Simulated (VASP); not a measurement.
All values below come from PBE GGA, VASP's PBE PAW potentials (set 64) (plane waves; VASP).

The input files of a VASP run:

INCAR:
```
SYSTEM = AgI(110) slab
PREC = Normal; ENCUT = 400; LREAL = Auto
LASPH = T
EDIFF = 1E-5; NELM = 100; NELMIN = 4
ALGO = Normal; LMAXMIX = 4
ISMEAR = 0; SIGMA = 0.05
GGA = PE
IBRION = 2; NSW = 120; ISIF = 2
EDIFFG = -0.03
LWAVE = T; LCHARG = F
DIPOL = 0.5 0.5 0.5
LDIPOL = T; IDIPOL = 3
```

File KPOINTS:
```
Automatic mesh
0
Gamma
3 3 1
0 0 0
```

File POSCAR:
```
AgI(110) slab
1.0
  8.1125375830   0.0000000000   0.0000000000
  0.0000000000   7.6539395466   0.0000000000
  0.0000000000   0.0000000000  31.6996697317
Ag I
14 14
Cartesian
  1.0299483282   0.1301861486   9.2290668155
  7.0825892548   3.9571559219   9.2290668155
  5.4939646551   7.6009977557  11.0750544336
  2.6185729279   3.7740279824  11.0750544336
  1.3604603538   7.6492826058  13.4837212953
  6.7520772292   3.8223128325  13.4837212953
  5.4047061562   0.0022751618  15.8498348658
  2.7078314268   3.8292449351  15.8498348658
  1.3604603538   7.6492826058  18.2159484364
  6.7520772292   3.8223128325  18.2159484364
  5.4939646551   7.6009977557  20.6246152981
  2.6185729279   3.7740279824  20.6246152981
  1.0299483282   0.1301861486  22.4706029162
  7.0825892548   3.9571559219  22.4706029162
  1.3671765890   2.8564205576   8.6315429019
  6.7453609940   6.6833903309   8.6315429019
  5.3492807372   2.8150855581  11.0977303264
  2.7632568458   6.6420553314  11.0977303264
  1.3433711458   2.8659423890  13.4969121492
  6.7691664372   6.6929121623  13.4969121492
  5.4022608840   2.8692443039  15.8498348658
  2.7102766990   6.6962140772  15.8498348658
  1.3433711458   2.8659423890  18.2027575825
  6.7691664372   6.6929121623  18.2027575825
  5.3492807372   2.8150855581  20.6019394053
  2.7632568458   6.6420553314  20.6019394053
  1.3671765890   2.8564205576  23.0681268298
  6.7453609940   6.6833903309  23.0681268298
```

POTCAR, in this order: Ag I (PBE.64 set). Program: vasp_std.

Unless said otherwise, spin-orbit coupling is left out, though it shifts the bands of the heavy elements here.

What does the run give for the energy per atom (σ→0), band gap (on the k-mesh)?

The energy per atom (σ→0) is -2.377 eV/atom and the band gap (on the k-mesh) comes out as 1.73 eV.

### OSZICAR
```
...
  14 F= -.66549116E+02 E0= -.66549116E+02  d E =-.353136E-02
       N       E                     dE             d eps       ncg     rms          rms(c)
DAV:   1    -0.665457577072E+02    0.33586E-02   -0.70480E+00  1208   0.584E+00    0.408E-01
DAV:   2    -0.665520034619E+02   -0.62458E-02   -0.63926E-02  1289   0.778E-01    0.149E-01
DAV:   3    -0.665520390927E+02   -0.35631E-04   -0.95702E-04  1384   0.880E-02    0.103E-01
DAV:   4    -0.665520135607E+02    0.25532E-04   -0.64223E-05  1305   0.234E-02    0.636E-02
DAV:   5    -0.665520163413E+02   -0.27806E-05   -0.48773E-05  1297   0.186E-02
  15 F= -.66552016E+02 E0= -.66552016E+02  d E =-.290041E-02
```

The cell is a thin slab with vacuum, built from AgI (wurtzite): (110) face.
